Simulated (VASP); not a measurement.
# Te3Pb4Se (Pm-3m) in VASP: relaxation of cell and atoms with LDA

Aim: the relaxation of cell and atoms of Te3Pb4Se with LDA.

Everything below comes from runs of VASP 6.6.1. Logs are shortened: lines on timing, memory, paths and dates and some standing lists are left out, and cuts for length are marked.

## (1) The cell of the first run

It takes space group Pm-3m (No. 221, cubic). The conventional cell has a = 6.305 Å, b = 6.305 Å, c = 6.305 Å, α = 90.00°, β = 90.00°, γ = 90.00°. Within 4.1 Å of Se (site symmetry m-3m) lie 6 Pb at 3.15 Å. Within 4.1 Å of Te (site symmetry 4/mmm) lie 6 Pb at 3.15 Å. Within 4.1 Å of Pb (site symmetry m-3m) lie 6 Te at 3.15 Å. Pb (site symmetry 4/mmm) has 2 Se at 3.15 Å and 4 Te at 3.15 Å within 4.1 Å.

## (2) Relaxation of cell and atoms, LDA

INCAR reads:

```
SYSTEM = Te3Pb4Se
PREC = Accurate ; ENCUT = 600
EDIFF = 1E-6 ; ISMEAR = 0
SIGMA = 0.02 ; LREAL = .False.
LASPH = .True. ; NELM = 100
ALGO = Normal ; ISIF = 3
LWAVE = .False. ; LCHARG = .False.
IBRION = 2 ; NSW = 80
EDIFFG = -0.001
```

KPOINTS reads:

```
regular mesh
0
Gamma
  6 6 6
  0 0 0
```

POSCAR reads:

```
Te3Pb4Se
1.0
    6.3053666389      0.0000000000      0.0000000000
    0.0000000000      6.3053666389      0.0000000000
    0.0000000000      0.0000000000      6.3053666389
Se Te Pb
1 3 4
Direct
    0.5000000000      0.5000000000      0.5000000000
    0.0000000000      0.0000000000      0.5000000000
    0.0000000000      0.5000000000      0.0000000000
    0.5000000000      0.0000000000      0.0000000000
    0.0000000000      0.0000000000      0.0000000000
    0.5000000000      0.5000000000      0.0000000000
    0.5000000000      0.0000000000      0.5000000000
    0.0000000000      0.5000000000      0.5000000000
```

Potentials or basis: VASP PAW LDA potentials, release 64 (Se, Te, Pb_d).

On the command line:

```sh
$ cat potpaw_LDA.64/Se/POTCAR potpaw_LDA.64/Te/POTCAR potpaw_LDA.64/Pb_d/POTCAR > POTCAR
$ mpirun -np 1 vasp_std > vasp.out
```

OUTCAR:

```text
SYSTEM = Te3Pb4Se
   PREC = Accurate
   ENCUT = 600
   EDIFF = 1E-6
   ISMEAR = 0
   LREAL = .False.
   LASPH = .True.
   NELM = 100
   ISIF = 3
   IBRION = 2
   NSW = 80
   EDIFFG = -0.001

 ion  position               nearest neighbor table
   1  0.500  0.500  0.500-   6 3.15   7 3.15   8 3.15   6 3.15   7 3.15   8 3.15
   2  0.000  0.000  0.500-   5 3.15   7 3.15   8 3.15   5 3.15   8 3.15   7 3.15
   3  0.000  0.500  0.000-   5 3.15   6 3.15   8 3.15   8 3.15   5 3.15   6 3.15
   4  0.500  0.000  0.000-   5 3.15   6 3.15   7 3.15   7 3.15   6 3.15   5 3.15
   5  0.000  0.000  0.000-   2 3.15   3 3.15   4 3.15   2 3.15   3 3.15   4 3.15
   6  0.500  0.500  0.000-   1 3.15   3 3.15   4 3.15   1 3.15   4 3.15   3 3.15
   7  0.500  0.000  0.500-   1 3.15   2 3.15   4 3.15   4 3.15   1 3.15   2 3.15
   8  0.000  0.500  0.500-   1 3.15   2 3.15   3 3.15   3 3.15   2 3.15   1 3.15

  LATTYP: Found a simple cubic cell.
 ALAT       =     6.3053666389

  Lattice vectors:

 A1 = (   6.3053666389,   0.0000000000,   0.0000000000)
 A2 = (   0.0000000000,   6.3053666389,   0.0000000000)
 A3 = (   0.0000000000,   0.0000000000,   6.3053666389)

Analysis of symmetry for initial positions (statically):
=====================================================================
 Subroutine PRICEL returns:
 Original cell was already a primitive cell.

 Routine SETGRP: Setting up the symmetry group for a
 simple cubic supercell.

 Subroutine GETGRP returns: Found 48 space group operations
 (whereof 48 operations were pure point group operations)
 out of a pool of 48 trial point group operations.

The static configuration has the point symmetry O_h .

Analysis of symmetry for dynamics (positions and initial velocities):
=====================================================================
 Subroutine PRICEL returns:
 Original cell was already a primitive cell.

 Routine SETGRP: Setting up the symmetry group for a
 simple cubic supercell.

 Subroutine GETGRP returns: Found 48 space group operations
 (whereof 48 operations were pure point group operations)
 out of a pool of 48 trial point group operations.

The dynamic configuration has the point symmetry O_h .

 Subroutine INISYM returns: Found 48 space group operations
 (whereof 48 operations are pure point group operations),
 and found     1 'primitive' translations

----------------------------------------------------------------------------------------

                                     Primitive cell

  volume of cell :     250.6866

  direct lattice vectors                    reciprocal lattice vectors
     6.305366639  0.000000000  0.000000000     0.158595060  0.000000000  0.000000000
     0.000000000  6.305366639  0.000000000     0.000000000  0.158595060  0.000000000
     0.000000000  0.000000000  6.305366639     0.000000000  0.000000000  0.158595060

  length of vectors
     6.305366639  6.305366639  6.305366639     0.158595060  0.158595060  0.158595060

  position of ions in fractional coordinates (direct lattice)
     0.500000000  0.500000000  0.500000000
     0.000000000  0.000000000  0.500000000
     0.000000000  0.500000000  0.000000000
     0.500000000  0.000000000  0.000000000
     0.000000000  0.000000000  0.000000000
     0.500000000  0.500000000  0.000000000
     0.500000000  0.000000000  0.500000000
     0.000000000  0.500000000  0.500000000

  ion indices of the primitive-cell ions
   primitive index   ion index
                 1           1
                 2           2
                 3           3
                 4           4
                 5           5
                 6           6
                 7           7
                 8           8

----------------------------------------------------------------------------------------

 KPOINTS: regular mesh

Automatic generation of k-mesh.
 Grid dimensions read from file:
 generate k-points for:    6    6    6

 Generating k-lattice:

  Cartesian coordinates                     Fractional coordinates (reciprocal lattice)
     0.026432510  0.000000000  0.000000000     0.166666667  0.000000000  0.000000000
     0.000000000  0.026432510  0.000000000     0.000000000  0.166666667  0.000000000
     0.000000000  0.000000000  0.026432510     0.000000000  0.000000000  0.166666667

  Length of vectors
     0.026432510  0.026432510  0.026432510

  Shift w.r.t. Gamma in fractional coordinates (k-lattice)
     0.000000000  0.000000000  0.000000000

 Subroutine IBZKPT returns following result:
 ===========================================

 Found     20 irreducible k-points:

 Following reciprocal coordinates:
            Coordinates               Weight
  0.000000  0.000000  0.000000      1.000000
  0.166667  0.000000  0.000000      6.000000
  0.333333  0.000000  0.000000      6.000000
  0.500000  0.000000  0.000000      3.000000
  0.166667  0.166667  0.000000     12.000000
  0.333333  0.166667  0.000000     24.000000
[... 12 lines left out ...]
  0.500000  0.500000  0.333333      6.000000
  0.500000  0.500000  0.500000      1.000000
   k-points           NKPTS =     20   k-points in BZ     NKDIM =     20   number of bands    NBANDS=     48
   number of dos      NEDOS =    301   number of ions     NIONS =      8
   total plane-waves  NPLWV = 125000
   dimension x,y,z NGX =    50 NGY =   50 NGZ =   50
   dimension x,y,z NGXF=   100 NGYF=  100 NGZF=  100
   ions per type =               1   3   4
   NGX,Y,Z   is equivalent  to a cutoff of  13.18, 13.18, 13.18 a.u.
   NGXF,Y,Z  is equivalent  to a cutoff of  26.37, 26.37, 26.37 a.u.
 SYSTEM =  Te3Pb4Se
   PREC   = accura    normal or accurate (medium, high low for compatibility)
   ISTART =      0    job   : 0-new  1-cont  2-samecut
   ICHARG =      2    charge: 1-file 2-atom 10-const
   ISPIN  =      1    spin polarized calculation?
   LNONCOLLINEAR =      F non collinear calculations
   LSORBIT =      F    spin-orbit coupling
   LASPH  =      T    aspherical Exc in radial PAW
   ENCUT  =  600.0 eV  44.10 Ry    6.64 a.u.  12.59 12.59 12.59*2*pi/ulx,y,z
   NELM   =    100;   NELMIN=  2; NELMDL= -5     # of ELM steps
   EDIFF  = 0.1E-05   stopping-criterion for ELM
   LREAL  =      F    real-space projection
   EDIFFG = -.1E-02   stopping-criterion for IOM
   NSW    =     80    number of steps for IOM
   IBRION =      2    ionic relax: 0-MD 1-quasi-New 2-CG
   NFREE  =      1    steps in history (QN), initial steepest desc. (CG)
   ISIF   =      3    stress and relaxation
   ISYM   =      2    0-nonsym 1-usesym 2-fastsym
   POTIM  = 0.5000    time-step for ionic-motion
   TEBEG  =    0.0;   TEEND  =   0.0 temperature during run
   PSTRESS=    0.0 pullay stress
   NELECT =      80.0000    total number of electrons
   NUPDOWN=      -1.0000    fix difference up-down
   EMIN   =  10.00;   EMAX   =-10.00  energy-range for DOS
   EFERMI =   0.00;   METHOD = LEGACY
   ISMEAR =     0;   SIGMA  =   0.02  broadening in eV -4-tet -1-fermi 0-gaus
   EFERMI_NEDOS =   21; number of points for ismear=-14 and -15
   IALGO  =     38    algorithm
   IMIX   =      4    mixing-type and parameters
     AMIX     =   0.40;   BMIX     =  1.00
     AMIX_MAG =   1.60;   BMIX_MAG =  1.00
  volume/ion in A,a.u.               =      31.34       211.46
  Fermi-wavevector in a.u.,A,eV,Ry     =   1.118737  2.114105 17.028663  1.251571
  Thomas-Fermi vector in A             =   2.255370
   LORBIT       =      0    0 simple, 1 ext, 2 COOP (PROOUT), +10 PAW based schemes
   GGA     = CA    functional components
   LHFCALC =     F    Hartree Fock is set to
   AEXX    =    0.0000 exact exchange contribution
   IVDW    =     0    specifies the selected vdW correction
   LEPSILON=     F    determine dielectric tensor
   LRPA    =     F    only Hartree local field effects (RPA)
 conjugate gradient relaxation of ions
 non-spin polarized calculation
 Gauss-broadening in eV      SIGMA  =   0.02
  energy-cutoff  :      600.00
  volume of cell :      250.69
 maximum number of plane-waves:      8410
   NGX = 25   NGY = 25   NGZ = 25

--------------------------------------- Ionic step        1  -------------------------------------------

 number of electron      80.0000018 magnetization

 Free energy of the ion-electron system (eV)
  ---------------------------------------------------
  ext. energy  EPLUGINS =         0.00000000
  ---------------------------------------------------
  free energy    TOTEN  =       -35.58381699 eV

  energy without entropy =      -35.58381255  energy(sigma->0) =      -35.58381477

------------------------ aborting loop because EDIFF is reached ----------------------------------------

  FORCE on cell =-STRESS in cart. coord.  units (eV):
  Direction    XX          YY          ZZ          XY          YZ          ZX
  --------------------------------------------------------------------------------------
  -------------------------------------------------------------------------------------
  Total        0.1618922      0.1618922      0.1618922      0.0000000     -0.0000000      0.0000000
  in kB        1.0346787      1.0346787      1.0346787      0.0000000     -0.0000000      0.0000000
  external PRESSURE =       1.0346787 kB  Pullay stress =       0.0000000 kB
[... 111 lines left out ...]
  energy  without entropy=      -35.5839948418  energy(sigma->0) =      -35.58399715

--------------------------------------- Ionic step        4  -------------------------------------------

 number of electron      80.0000018 magnetization

 Free energy of the ion-electron system (eV)
  ---------------------------------------------------
  ext. energy  EPLUGINS =         0.00000000
  ---------------------------------------------------
  free energy    TOTEN  =       -35.58399213 eV

  energy without entropy =      -35.58398756  energy(sigma->0) =      -35.58398985

 E-fermi :   5.7984     XC(G=0):  -9.7826

 val. band max:        5.7574986582   @ k =   0.5000   0.5000   0.5000
 cond. band min:       5.8340547660   @ k =   0.5000   0.5000   0.5000
 fundamental gap:      0.0765561078
 Fermi energy:         5.7983557561

 k-point     1 :       0.0000    0.0000    0.0000
  band No.  band energies     occupation
      1     -11.1207      2.00000
      2     -11.1207      2.00000
      3     -11.0915      2.00000
      4     -11.0207      2.00000
      5     -11.0207      2.00000
      6     -11.0207      2.00000
[... 1044 lines left out ...]
  FREE ENERGIE OF THE ION-ELECTRON SYSTEM (eV)
  ---------------------------------------------------
  free  energy   TOTEN  =       -35.5839921340 eV

  energy  without entropy=      -35.5839875608  energy(sigma->0) =      -35.58398985

 reached required accuracy - stopping structural energy minimisation
```

Run time: 5.3 min. Hardware: 1 thread of Intel Xeon 6975P-C (Granite Rapids), shared host; peak memory 0.45 GiB.

Results:

```yaml
Free_energy: -35.5840 eV
Relaxed_volume: 31.39 Å³/atom
Relaxed_cell: a = 6.309 Å, b = 6.309 Å, c = 6.309 Å, α = 90.00°, β = 90.00°, γ = 90.00°
Space_group_after_relaxing_to_0.1_Å: Pm-3m (No. 221)
Energy_gained_by_relaxing: 0.0 meV/atom
Ionic_steps: 4
Pressure_after_relaxing: 0.0 GPa
Band_gap_on_the_k_mesh: 0.08 eV
```

Step by step:
| step | energy change (eV) | largest force (eV/Å) | pressure (GPa) | volume (Å³) |
| --- | --- | --- | --- | --- |
| 1 | 0.0000 | 0.0000 | 0.10 | 250.69 |
| 2 | -0.0002 | 0.0000 | -0.04 | 251.42 |
| 3 | -0.0002 | 0.0000 | -0.03 | 251.23 |
| 4 | -0.0002 | 0.0000 | 0.00 | 251.12 |

Final structure:
```
Se Te Pb
1.0
     6.30897    0.00000    0.00000
     0.00000    6.30897    0.00000
     0.00000    0.00000    6.30897
Se Te Pb
1 3 4
Direct
  0.50000 0.50000 0.50000
  0.00000 0.00000 0.50000
  0.00000 0.50000 0.00000
  0.50000 0.00000 0.00000
  0.00000 0.00000 0.00000
  0.50000 0.50000 0.00000
  0.50000 0.00000 0.50000
  0.00000 0.50000 0.50000
```

Caveat: spin-orbit coupling is left out, which moves the levels of the heavy elements. A k mesh can miss the band edges.
